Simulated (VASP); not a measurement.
Here is the system:

```yaml
crystal:
  lattice:
    - [5.42004, 0.00000, 0.00000]
    - [-2.71002, 4.69389, 0.00000]
    - [0.00000, 0.00000, 9.65336]
  atoms:
    - { symbol: Na, position: [0.33333, 0.66667, 0.91729] }
    - { symbol: Na, position: [0.66667, 0.33333, 0.08271] }
    - { symbol: Na, position: [0.66667, 0.33333, 0.41729] }
    - { symbol: Na, position: [0.33333, 0.66667, 0.58271] }
    - { symbol: Na, position: [0.00000, 0.00000, 0.25000] }
    - { symbol: Na, position: [0.00000, 0.00000, 0.75000] }
    - { symbol: Bi, position: [0.66667, 0.33333, 0.75000] }
    - { symbol: Bi, position: [0.33333, 0.66667, 0.25000] }
```

The numbers are results of LDA (Ceperley-Alder, Perdew-Zunger), VASP's LDA PAW potentials (set 64) (plane waves; VASP 6.6.1), not measurements. Run with 300 eV cut-off, 5×5×3 Γ-centred mesh, Fermi-Dirac smearing of 0.050 eV, potentials Na_pv Bi_d.

At this cut-off the stress carries a Pulay error, which pulls relaxed volumes low.

### Question
Give the stress tensor in GPa (positive for a compressed cell).

### Answer

```
-1.35   0.00   0.00
 0.00  -1.35   0.00
 0.00   0.00  -1.31
```
The pressure is its mean diagonal, -1.34 GPa.

The structure comes from a computed database's Na3Bi entry (P6_3/mmc); how it stands against other phases isn't given here. The cell was not relaxed at this level.
